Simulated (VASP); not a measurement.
Level of theory: PBE GGA, VASP's PBE PAW potentials (set 64) (plane waves; VASP).

Input for VASP

### KPOINTS
```
Regular mesh
0
Gamma
8 8 8
0 0 0
```

### POSCAR
```
CoO
1
    4.3452000000     2.1726000000     2.1726000000
    2.1726000000     4.3452000000     2.1726000000
    2.1726000000     2.1726000000     4.3452000000
Co O
2 2
Direct
  0.0000000000   0.0000000000   0.0000000000
  0.5000000000   0.5000000000   0.5000000000
  0.2500000000   0.2500000000   0.2500000000
  0.7500000000   0.7500000000   0.7500000000
```

**INCAR**
```
! general
SYSTEM  = CoO
PREC    = Accurate
ENCUT   = 520   ! plane-wave cut-off (eV)
LREAL   = .False.   ! projection in real space or not
LASPH   = .True.   ! aspherical one-centre terms

! electronic loop
EDIFF   = 1E-6
NELM    = 100   ! most electronic steps
ALGO    = Normal   ! blocked Davidson
LMAXMIX = 4   ! l cut-off of mixed one-centre charges

! smearing
ISMEAR  = 0
SIGMA   = 0.05

! functional
GGA     = PE   ! PBE

! spin
ISPIN   = 2   ! spin-polarised
MAGMOM  = 0 0 0 0

! ions
ISIF    = 2   ! forces and stress, cell fixed

! output
LWAVE   = .False.
LCHARG  = .False.
LORBIT  = 10
```

POTCAR, in this order: Co O (PBE.64 set). Program: vasp_std.

Output of the run:

OSZICAR:
```
       N       E                     dE             d eps       ncg     rms          rms(c)
DAV:   1     0.248509630883E+03    0.24851E+03   -0.14555E+04  4956   0.190E+03
DAV:   2     0.487824278456E+01   -0.24363E+03   -0.23108E+03  5093   0.391E+02
DAV:   3    -0.278220651179E+02   -0.32700E+02   -0.30987E+02  5957   0.154E+02
DAV:   4    -0.293388545577E+02   -0.15168E+01   -0.14678E+01  6110   0.340E+01
DAV:   5    -0.293931368409E+02   -0.54282E-01   -0.54110E-01  6401   0.580E+00    0.171E+01
DAV:   6    -0.304279872028E+02   -0.10349E+01   -0.60216E+01  7140   0.105E+02    0.258E+01
DAV:   7    -0.248023060116E+02    0.56257E+01   -0.36309E+01  7784   0.103E+02    0.630E+00
DAV:   8    -0.248361397094E+02   -0.33834E-01   -0.30526E+00  6320   0.183E+01    0.252E+00
DAV:   9    -0.248350008268E+02    0.11389E-02   -0.32400E-01  7518   0.584E+00    0.103E+00
DAV:  10    -0.248194245547E+02    0.15576E-01   -0.52423E-02  6921   0.424E+00    0.432E-01
DAV:  11    -0.248198321276E+02   -0.40757E-03   -0.61105E-03  5128   0.591E-01    0.353E-01
DAV:  12    -0.248200193953E+02   -0.18727E-03   -0.29191E-03  5958   0.504E-01    0.178E-01
DAV:  13    -0.248198858889E+02    0.13351E-03   -0.16525E-03  5736   0.438E-01    0.129E-01
DAV:  14    -0.248196568370E+02    0.22905E-03   -0.33954E-04  7340   0.320E-01    0.436E-02
DAV:  15    -0.248196393135E+02    0.17524E-04   -0.18936E-04  8019   0.187E-01    0.136E-02
DAV:  16    -0.248196451324E+02   -0.58190E-05   -0.22895E-05  5870   0.390E-02    0.195E-02
DAV:  17    -0.248196400070E+02    0.51255E-05   -0.84206E-06  5755   0.456E-02    0.687E-03
DAV:  18    -0.248196398402E+02    0.16674E-06   -0.18793E-06  3290   0.114E-02
   1 F= -.24819640E+02 E0= -.24813525E+02  d E =-.122300E-01  mag=     0.0000
```

### OUTCAR
```
------------------------ aborting loop because EDIFF is reached ----------------------------------------
  FORCE on cell =-STRESS in cart. coord.  units (eV):
  Direction    XX          YY          ZZ          XY          YZ          ZX
  --------------------------------------------------------------------------------------
  Total       -6.7089798     -6.7089798     -6.7089798      0.0111328      0.0111328      0.0111328
  in kB     -262.0400954   -262.0400954   -262.0400954      0.4348257      0.4348257      0.4348257
  external PRESSURE =    -262.0400954 kB  Pullay stress =       0.0000000 kB
  volume of cell :       41.02
      direct lattice vectors                 reciprocal lattice vectors
     4.345200000  2.172600000  2.172600000     0.345208506 -0.115069502 -0.115069502
     2.172600000  4.345200000  2.172600000    -0.115069502  0.345208506 -0.115069502
     2.172600000  2.172600000  4.345200000    -0.115069502 -0.115069502  0.345208506
 POSITION                                       TOTAL-FORCE (eV/Angst)
 -----------------------------------------------------------------------------------
      0.00000      0.00000      0.00000        -0.000000      0.000000      0.000000
      4.34520      4.34520      4.34520        -0.000000     -0.000000      0.000000
      2.17260      2.17260      2.17260         0.000000     -0.000000      0.000000
      6.51780      6.51780      6.51780         0.000000      0.000000     -0.000000
 -----------------------------------------------------------------------------------
    total drift:                                0.000000     -0.000000     -0.000000
  FREE ENERGIE OF THE ION-ELECTRON SYSTEM (eV)
  ---------------------------------------------------
  free  energy   TOTEN  =       -24.8196398402 eV

  energy  without entropy=      -24.8074098405  energy(sigma->0) =      -24.81352484

 total charge

# of ion       s       p       d       tot
------------------------------------------
    1        0.255   0.285   7.281   7.821
    2        0.255   0.285   7.281   7.821
    3        1.561   3.328   0.000   4.888
    4        1.561   3.328   0.000   4.888
--------------------------------------------------
tot          3.631   7.225  14.563  25.419

 magnetization (x)

# of ion       s       p       d       tot
------------------------------------------
    1        0.000  -0.000   0.000   0.000
    2        0.000  -0.000   0.000   0.000
    3        0.000   0.000   0.000   0.000
    4        0.000   0.000   0.000   0.000
--------------------------------------------------
tot          0.000   0.000   0.000   0.000
```
(Selected blocks of OUTCAR.)

The compound is CoO in the rock salt structure, in the cell that can hold the AFM-II order. Here all moments start at zero and stay there, so the energy and pressure are those of a non-magnetic state, not of CoO's antiferromagnetic ground state. The cell was not relaxed at this level. The run is one of a series of settings (MAGMOM = 0 0 0 0 against the base run), some of them coarse on purpose.
